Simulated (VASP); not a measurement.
# From one sheet to two: 1T-HfS2 monolayer, part 2 of 8

What are the lattice, gap and band positions of 1T-HfS2 monolayer, and what does a second sheet change?

VASP 6.6.1, plane waves and PAW; the level of theory is named at each step.

So far, gap on the k-mesh (eV): step 2 (relaxing the monolayer) 1.18; step 3 (a second relaxation) 1.18.

## Step 4: Vacuum level and density of states

Level of this step: PBE with D3(BJ); plane waves and PAW (Hf, S) (VASP).

A static run writes the electrostatic potential without exchange and correlation (LVHAR), which is flat in the vacuum and gives the level to count from. The dipole correction cancels the field that unlike faces would set up across the vacuum.

The input, INCAR:

```
SYSTEM = HfS2
PREC = Normal
ENCUT = 350
EDIFF = 1E-06
NELM = 120
ISMEAR = 0
SIGMA = 0.03
LREAL = .FALSE.
ALGO = Fast
GGA = PE
IVDW = 12
NBANDS = 14
LASPH = .TRUE.
LORBIT = 11
LWAVE = .FALSE.
LCHARG = .TRUE.
IDIPOL = 3
LDIPOL = .TRUE.
DIPOL = 0.5 0.5 0.5
LVHAR = .TRUE.
LVACPOTAV = .TRUE.
NEDOS = 1500
LELF = .TRUE.
```

The input, POSCAR:

```
HfS2
1.0
    3.6019805965      0.0000000000      0.0000000000
   -1.8009902983      3.1194067006      0.0000000000
    0.0000000000      0.0000000000     22.0000000000
Hf S
1 2
Direct
    0.0000000000      0.0000000000      0.5000000000
    0.3333333333      0.6666666667      0.4338716141
    0.6666666667      0.3333333333      0.5661283859
```

The input, KPOINTS:

```
Automatic mesh
0
Gamma
12 12 1
0 0 0
```

The input, KPOINTS_OPT:

```
Line mode
14
Line-mode
Reciprocal
  0.00000000   0.00000000   0.00000000 GAMMA
  0.50000000   0.00000000   0.00000000 M

  0.50000000   0.00000000   0.00000000 M
  0.33333333   0.33333333   0.00000000 K

  0.33333333   0.33333333   0.00000000 K
  0.00000000   0.00000000   0.00000000 GAMMA
```

Potentials, in the order of the species: Hf and S (PBE family, release 64).

On the command line:

```sh
$ mpirun -np 4 vasp_std
```

The program printed:

```text
[banner, memory and clock lines left out]
running    4 mpi-ranks, on    1 nodes
 distrk:  each k-point on    4 cores,    1 groups
 distr:  one band on    1 cores,    4 groups

 POSCAR found type information on POSCAR HfS
 POSCAR found :  2 types and       3 ions
 LDA part: xc-table for (Slater+PW92), standard interpolation
|                                                                             |
|           W    W    AA    RRRRR   N    N  II  N    N   GGGG   !!!           |
|           W    W   A  A   R    R  NN   N  II  NN   N  G    G  !!!           |
|           W    W  A    A  R    R  N N  N  II  N N  N  G       !!!           |
|           W WW W  AAAAAA  RRRRR   N  N N  II  N  N N  G  GGG   !            |
|           WW  WW  A    A  R   R   N   NN  II  N   NN  G    G                |
|           W    W  A    A  R    R  N    N  II  N    N   GGGG   !!!           |
|                                                                             |
|     The number of bands has been changed from the values supplied in        |
|     The orbitals not found in the WAVECAR file will be initialized with     |
|     random numbers, which is usually adequate. For correlated               |
|     calculations, however, you should redo the groundstate calculation.     |
|     I found NBANDS = 14. Now, NBANDS = 16.                                  |
|                                                                             |

 POSCAR, INCAR and KPOINTS ok, starting setup
 FFT: planning ... GRIDC
 FFT: planning ... GRID_SOFT
 FFT: planning ... GRID
 WAVECAR not read
 entering main loop
       N       E                     dE             d eps       ncg     rms          rms(c)
DAV:   1     0.907556991986E+02    0.90756E+02   -0.40210E+03   616   0.513E+02
DAV:   2    -0.126379674664E+02   -0.10339E+03   -0.94972E+02  1032   0.123E+02
DAV:   3    -0.245548576096E+02   -0.11917E+02   -0.11772E+02   808   0.494E+01
DAV:   4    -0.248082414967E+02   -0.25338E+00   -0.25243E+00   896   0.886E+00
DAV:   5    -0.248145064207E+02   -0.62649E-02   -0.62602E-02   816   0.141E+00    0.154E+01
RMM:   6    -0.231114870523E+02    0.17030E+01   -0.23917E+00   663   0.641E+00    0.882E+00
RMM:   7    -0.229891565635E+02    0.12233E+00   -0.14840E+00   720   0.509E+00    0.276E+00
RMM:   8    -0.229556767524E+02    0.33480E-01   -0.21076E-01   713   0.244E+00    0.776E-01
RMM:   9    -0.229479349327E+02    0.77418E-02   -0.24219E-02   808   0.976E-01    0.364E-01
RMM:  10    -0.229474089020E+02    0.52603E-03   -0.37140E-03   783   0.399E-01    0.107E-01
RMM:  11    -0.229471963207E+02    0.21258E-03   -0.11422E-03   803   0.213E-01    0.137E-01
RMM:  12    -0.229471799249E+02    0.16396E-04   -0.77791E-04   789   0.147E-01    0.650E-02
RMM:  13    -0.229475333092E+02   -0.35338E-03   -0.63444E-04   807   0.112E-01    0.100E-01
RMM:  14    -0.229474978764E+02    0.35433E-04   -0.77564E-05   799   0.521E-02    0.465E-02
RMM:  15    -0.229477068434E+02   -0.20897E-03   -0.48491E-05   809   0.379E-02    0.160E-02
RMM:  16    -0.229477735258E+02   -0.66682E-04   -0.10824E-05   828   0.176E-02    0.112E-02
RMM:  17    -0.229478745987E+02   -0.10107E-03   -0.66907E-06   774   0.109E-02    0.563E-03
RMM:  18    -0.229478978765E+02   -0.23278E-04   -0.13230E-06   639   0.589E-03    0.602E-03
RMM:  19    -0.229479186677E+02   -0.20791E-04   -0.25047E-06   682   0.624E-03    0.211E-03
RMM:  20    -0.229479198295E+02   -0.11619E-05   -0.24218E-07   558   0.275E-03    0.147E-03
RMM:  21    -0.229479215359E+02   -0.17064E-05   -0.10872E-07   529   0.158E-03    0.788E-04
RMM:  22    -0.229479218542E+02   -0.31828E-06   -0.35190E-08   404   0.115E-03
|                                                                             |
|           W    W    AA    RRRRR   N    N  II  N    N   GGGG   !!!           |
|           W    W   A  A   R    R  NN   N  II  NN   N  G    G  !!!           |
|           W    W  A    A  R    R  N N  N  II  N N  N  G       !!!           |
|           W WW W  AAAAAA  RRRRR   N  N N  II  N  N N  G  GGG   !            |
|           WW  WW  A    A  R   R   N   NN  II  N   NN  G    G                |
|           W    W  A    A  R    R  N    N  II  N    N   GGGG   !!!           |
|                                                                             |
|     Did not find any points to average over, which means that no vacuum     |
|     field-free region was found. Please increase the size of  your cell     |
|     in the dimension of the dipole correction to obtain accurate            |
|     workfunction values.                                                    |
|                                                                             |

   1 F= -.23640684E+02 E0= -.23640684E+02  d E =-.220302E-11
 Start KPOINTS_OPT (optional k-point list driver)
k-point batch [1-19\42]
       N       E                     dE             ncg
DAV:   1    -0.538274826984E+03   -0.55475E+04      616
DAV:   2    -0.231559417839E+04   -0.17773E+04      992
DAV:   3    -0.253822634412E+04   -0.22263E+03      864
DAV:   4    -0.254271898384E+04   -0.44926E+01      880
DAV:   5    -0.254284236655E+04   -0.12338E+00      824
DAV:   6    -0.254284672426E+04   -0.43577E-02      848
DAV:   7    -0.254284692384E+04   -0.19958E-03      928
DAV:   8    -0.254284692861E+04   -0.47638E-05      688
DAV:   9    -0.254284692890E+04   -0.29480E-06      688
[...]
k-point batch [39-42\42]
       N       E                     dE             ncg
DAV:   1     0.533138609673E+04   -0.20774E+03      128
DAV:   2     0.499798568297E+04   -0.33340E+03      208
DAV:   3     0.494640740030E+04   -0.51578E+02      176
DAV:   4     0.494514522270E+04   -0.12622E+01      200
DAV:   5     0.494512037106E+04   -0.24852E-01      168
DAV:   6     0.494511880211E+04   -0.15689E-02      208
DAV:   7     0.494511879403E+04   -0.80744E-05      160
DAV:   8     0.494511879389E+04   -0.13999E-06      128
```

Run time: 31 s. Hardware: 4 MPI ranks of AMD EPYC 7R43, shared host; peak memory 0.5 GiB.

OUTCAR, selected parts (step 4):

```text
The static configuration has the point symmetry D_3d.

 Found     19 irreducible k-points:

   k-points           NKPTS =     19   k-points in BZ     NKDIM =     19   number of bands    NBANDS=     16

   NELECT =      16.0000    total number of electrons

 E-fermi :  -3.5813

 k-point     1 :       0.0000    0.0000    0.0000
  band No.  band energies     occupation
    ...
      4      -6.3270      2.00000
      5      -6.3270      2.00000
      6      -4.6783      2.00000
      7      -3.7103      2.00000
      8      -3.7103      2.00000
      9      -1.6667      0.00000
     10      -1.6667      0.00000
     11      -0.9770      0.00000
     12       1.6303      0.00000
     13       2.0014      0.00000
    ...

 k-point     2 :       0.0833   -0.0000    0.0000
  band No.  band energies     occupation
    ...
      4      -6.5197      2.00000
      5      -6.2850      2.00000
      6      -4.4979      2.00000
      7      -4.2332      2.00000
      8      -3.9161      2.00000
      9      -1.6435      0.00000
     10      -1.4085      0.00000
     11      -0.8175      0.00000
     12       1.5445      0.00000
     13       1.8745      0.00000
    ...

 Edisp (eV)   -0.69276

  Total       0.02260     0.02260    -0.01569    -0.00000     0.00000    -0.00000
  in kB       0.14645     0.14645    -0.10173    -0.00000     0.00000    -0.00000
  external pressure =        0.06 kB  Pullay stress =        0.00 kB

 POSITION                                       TOTAL-FORCE (eV/Angst)
 -----------------------------------------------------------------------------------
      0.00000      0.00000     11.00000         0.000000      0.000000      0.000000
     -0.00000      2.07960      9.54518        -0.000000      0.000000     -0.005152
      1.80099      1.03980     12.45482        -0.000000      0.000000      0.005152
 -----------------------------------------------------------------------------------
    total drift:                                0.000000      0.000000     -0.000000

  FREE ENERGIE OF THE ION-ELECTRON SYSTEM (eV)
  ---------------------------------------------------
  free  energy   TOTEN  =       -23.6406837160 eV

  energy  without entropy=      -23.6406837160  energy(sigma->0) =      -23.64068372

 vacuum level on the upper side and lower side of the slab         2.604         2.604

[... 11 parts as in an earlier step ...]

[... 3 further parts left out ...]
```

This step gave:

- electronic cycles: 22
- Fermi energy: -3.581 eV
- least gap on mesh and path: 1.176 eV
- least direct gap on mesh and path: 2.044 eV
- vacuum levels: 2.604, 2.604 eV
- ionisation potentials of the upper and lower face: 6.314, 6.314 eV
- electron affinities of the upper and lower face: 5.139, 5.139 eV

The electronic bands at the labelled points (eV, zero at the valence-band top; v1 is the highest filled band, c1 the lowest empty one):

| point | v4 | v3 | v2 | v1 | c1 | c2 | c3 | c4 |
| --- | --- | --- | --- | --- | --- | --- | --- | --- |
| Γ | -2.62 | -0.97 | 0.00 | 0.00 | 2.04 | 2.04 | 2.73 | 5.34 |
| 0.46 of the way | -2.40 | -2.29 | -0.85 | -0.56 | 1.67 | 3.23 | 3.56 | 4.97 |
| M | -2.44 | -2.38 | -1.35 | -1.05 | 1.18 | 4.17 | 4.29 | 6.27 |
| 0.46 of the way | -2.40 | -2.30 | -1.91 | -1.41 | 1.96 | 3.98 | 3.99 | 5.67 |
| K | -3.49 | -1.93 | -1.93 | -1.84 | 2.82 | 3.61 | 3.61 | 5.96 |
| 0.46 of the way | -2.77 | -2.17 | -1.74 | -0.71 | 2.39 | 2.67 | 4.23 | 5.02 |
| Γ | -2.62 | -0.97 | 0.00 | 0.00 | 2.04 | 2.04 | 2.73 | 5.34 |

Of the projections kept (Hf, S), the largest for each band there; the rest of the weight can lie on other orbitals:

| point | v4 | v3 | v2 | v1 | c1 | c2 | c3 | c4 |
| --- | --- | --- | --- | --- | --- | --- | --- | --- |
| Γ | Hf 0.54 | S 0.97 | S 0.94 | S 0.94 | Hf 0.98 | Hf 0.98 | Hf 0.88 | S 0.60 |
| M | S 0.52 | S 0.58 | S 0.86 | S 0.83 | Hf 0.84 | Hf 1.00 | Hf 0.97 | Hf 0.58 |
| K | S 0.57 | S 0.68 | S 0.68 | S 0.77 | Hf 0.99 | Hf 0.81 | Hf 0.81 | Hf 0.87 |
| Γ | Hf 0.54 | S 0.97 | S 0.94 | S 0.94 | Hf 0.98 | Hf 0.98 | Hf 0.88 | S 0.60 |

Zero at the Fermi level. Planar average of the electrostatic potential against height:

height (Å), planar average of the electrostatic potential (eV) and a bar from the least value:
```
        0        6.2 ##############################
        1        6.2 ##############################
        2        6.2 ##############################
        3        6.2 ##############################
        4        6.2 ##############################
        5        6.2 ##############################
        6        6.2 ##############################
        7        6.2 ##############################
        8        5.9 #############################
        9       -1.5 #############
       10       -7.5 
       11       -7.0 #
       12       -7.5 
       13       -1.5 #############
       14        5.9 #############################
       15        6.2 ##############################
       16        6.2 ##############################
       17        6.2 ##############################
       18        6.2 ##############################
       19        6.2 ##############################
       20        6.2 ##############################
       21        6.2 ##############################
```

Density of states in the PAW spheres, an atom over height of the layer and energy from the Fermi level.

Ten even steps from '_' (0.00 states/eV) to '@' (1.31 states/eV), each cell a mean:
```
______
______
______
==..==
++--++
++--++
::::::
##@@##
**@@**
::--::
++%%++
::--::
::--::
..::..
______
______
______
______
______
______
______
______
```
Columns: height of the layer (Å) from 9.5 to 12.5; rows upwards: energy from the Fermi level (eV) from -7.9 to 0.5.

ELF in the ca plane at fractional y = 0.000, with atoms of Hf within 0.2 Å of it. It is the smooth field of the valence electrons, not physical close to the nuclei.

Values, 5 rows by 16 columns, each cell a mean:
```
0.00 0.00 0.00 0.00 0.00 0.01 0.08 0.20 0.05 0.08 0.20 0.06 0.06 0.00 0.00 0.00
0.00 0.00 0.00 0.00 0.01 0.09 0.44 0.69 0.31 0.39 0.68 0.37 0.11 0.00 0.00 0.00
0.00 0.00 0.00 0.00 0.00 0.21 0.61 0.78 0.44 0.52 0.78 0.53 0.12 0.00 0.00 0.00
0.00 0.00 0.00 0.00 0.03 0.08 0.31 0.57 0.22 0.29 0.56 0.26 0.05 0.00 0.00 0.00
0.00 0.00 0.00 0.02 0.03 0.01 0.04 0.09 0.02 0.03 0.10 0.03 0.00 0.04 0.00 0.00
```
Columns run along c (16.0 Å, from fractional 0.10 to 0.83 of the cell), rows up along a (3.6 Å). Atoms in or near the plane, at fractional coordinates: Hf at (0.50, 0.00).

Valence density in the ca plane at fractional y = 0.000, with atoms of Hf within 0.2 Å of it. It is the smooth field of the valence electrons, not physical close to the nuclei.

Ten even steps from '0' (0.00 e/Å³) to '9' (0.42 e/Å³), each cell a mean:
```
00000000000000000001223444322100000000000000
00000000000000000012345444443210000000000000
00000000000000000124665434566421000000000000
00000000000000000137986434689631000000000000
00000000000000000147996434699741000000000000
00000000000000000135776434677531000000000000
00000000000000000013455434554310000000000000
00000000000000000011234444432100000000000000
00000000000000000001123343321100000000000000
```
Columns run along c (16.0 Å, from fractional 0.10 to 0.83 of the cell), rows up along a (3.6 Å). Atoms in or near the plane, at fractional coordinates: Hf at (0.50, 0.00).

The map of layer states is cut here 0.5 eV above the Fermi level, so it leaves out the states above that.

The vacuum level lies 6.31 eV above the highest filled level at the upper face; both faces agree, as the slab has next to no dipole.

The program found no field-free point at its default tolerance, but its printed level agrees with the flat part of the planar average.

## Step 5: The slab in a field, field -0.1

A field across the slab, with the atoms held, gives the electronic response: the dipole changes linearly with the field, and the energy has a linear term from the slab's own dipole and a quadratic one from its polarisability.

Edit INCAR of step 4 so:

```diff
@@ -15,3 +15,4 @@
 LWAVE = .FALSE.
-LCHARG = .TRUE.
+LCHARG = .FALSE.
+KPAR = 4
 IDIPOL = 3
@@ -19,5 +20,2 @@
 DIPOL = 0.5 0.5 0.5
-LVHAR = .TRUE.
-LVACPOTAV = .TRUE.
-NEDOS = 1500
-LELF = .TRUE.
+EFIELD = -0.1
```

POSCAR is that of step 4.

KPOINTS is that of step 4.

On the command line:

```sh
$ mpirun -np 4 vasp_std
```

The program printed:

```text
[... set-up lines as in an earlier step ...]
 entering main loop
       N       E                     dE             d eps       ncg     rms          rms(c)
DAV:   1     0.963086504101E+02    0.96309E+02   -0.40665E+03   532   0.585E+02
DAV:   2    -0.107529023438E+02   -0.10706E+03   -0.98808E+02   900   0.139E+02
DAV:   3    -0.244655469523E+02   -0.13713E+02   -0.13564E+02   754   0.588E+01
DAV:   4    -0.248117602051E+02   -0.34621E+00   -0.34521E+00   728   0.114E+01
DAV:   5    -0.248218123276E+02   -0.10052E-01   -0.10044E-01   774   0.188E+00    0.153E+01
RMM:   6    -0.230971344101E+02    0.17247E+01   -0.29668E+00   580   0.784E+00    0.875E+00
RMM:   7    -0.230114892100E+02    0.85645E-01   -0.21543E+00   628   0.667E+00    0.281E+00
RMM:   8    -0.229609216774E+02    0.50568E-01   -0.35509E-01   600   0.336E+00    0.106E+00
RMM:   9    -0.229491336790E+02    0.11788E-01   -0.40939E-02   706   0.131E+00    0.444E-01
RMM:  10    -0.229491641794E+02   -0.30500E-04   -0.83905E-03   759   0.511E-01    0.179E-01
RMM:  11    -0.229488771085E+02    0.28707E-03   -0.25214E-03   674   0.285E-01    0.214E-01
RMM:  12    -0.229486043747E+02    0.27273E-03   -0.63102E-04   676   0.160E-01    0.492E-02
RMM:  13    -0.229487797723E+02   -0.17540E-03   -0.49215E-04   703   0.108E-01    0.499E-02
RMM:  14    -0.229489551101E+02   -0.17534E-03   -0.15623E-04   667   0.656E-02    0.453E-02
RMM:  15    -0.229491205252E+02   -0.16542E-03   -0.60792E-05   721   0.359E-02    0.260E-02
RMM:  16    -0.229492716648E+02   -0.15114E-03   -0.14857E-05   688   0.206E-02    0.936E-03
RMM:  17    -0.229493333719E+02   -0.61707E-04   -0.85904E-06   694   0.147E-02    0.129E-02
RMM:  18    -0.229493662055E+02   -0.32834E-04   -0.34141E-06   593   0.913E-03    0.774E-03
RMM:  19    -0.229493785352E+02   -0.12330E-04   -0.87976E-07   487   0.502E-03    0.156E-03
RMM:  20    -0.229493825833E+02   -0.40481E-05   -0.44117E-07   452   0.337E-03    0.685E-04
RMM:  21    -0.229493849892E+02   -0.24059E-05   -0.17091E-07   432   0.213E-03    0.630E-04
RMM:  22    -0.229493851568E+02   -0.16763E-06   -0.22607E-08   286   0.121E-03
   1 F= -.23642147E+02 E0= -.23642147E+02  d E =-.201986E-19
```

It took 19 s on 4 MPI ranks; peak memory 0.63 GiB.

From OUTCAR (step 5):

```text
   NELECT =      16.0000    total number of electrons

 dipolmoment           0.000000      0.000000     -0.029246 electrons x Angstroem

 E-fermi :  -3.5281

 k-point     1 :       0.0000    0.0000    0.0000
  band No.  band energies     occupation
    ...
      4      -6.3273      2.00000
      5      -6.3273      2.00000
      6      -4.6786      2.00000
      7      -3.7106      2.00000
      8      -3.7106      2.00000
      9      -1.6670      0.00000
     10      -1.6670      0.00000
     11      -0.9775      0.00000
     12       1.5834      0.00000
     13       2.0964      0.00000
    ...

 Edisp (eV)   -0.69276

  Total       0.02356     0.02356    -0.01732    -0.00000     0.00000    -0.00000
  in kB       0.15270     0.15270    -0.11227    -0.00000     0.00000    -0.00000
  external pressure =        0.06 kB  Pullay stress =        0.00 kB

 POSITION                                       TOTAL-FORCE (eV/Angst)
 -----------------------------------------------------------------------------------
      0.00000      0.00000     11.00000        -0.000000     -0.000000      0.041964
     -0.00000      2.07960      9.54518         0.000000      0.000000     -0.025915
      1.80099      1.03980     12.45482        -0.000000      0.000000     -0.016049
 -----------------------------------------------------------------------------------
    total drift:                               -0.000000     -0.000000     -0.000013

  FREE ENERGIE OF THE ION-ELECTRON SYSTEM (eV)
  ---------------------------------------------------
  free  energy   TOTEN  =       -23.6421470186 eV

  energy  without entropy=      -23.6421470186  energy(sigma->0) =      -23.64214702

 vacuum level on the upper side and lower side of the slab         3.335         1.690

[... 8 parts as in an earlier step ...]

[... 9 further parts left out ...]
```

Numbers from this step:

```
Fermi energy                   : -3.528 eV
dipole moment                  : 0, 0, -0.02925 e·Å
least direct gap on the k-mesh : 2.044 eV
```

VASP counts the dipole in electrons times Å, so a positive number points the physical dipole along −c. A positive EFIELD is likewise a physical field along −c.

Energy at zero smearing: -23.64215 eV.

[end of part 2 of 8]

[Lines on the potential files, build, host, timing and source positions are cut from VASP's logs without a mark.]

[Logs are printed without paths, hosts, clocks, repeated set-up lines and the standing remarks that a program may print on its own settings, such as how far it seeks lower states.]

[Hosts, paths, dates, database ids (printed as entryN), source tags and the programs' standing remarks are cut or masked in the printed files.]

[Runs that stopped without an error message from VASP are left out.]

[In band tables of VASP the shares of atoms and orbitals are scaled to a sum of 1 inside the atoms' spheres.]
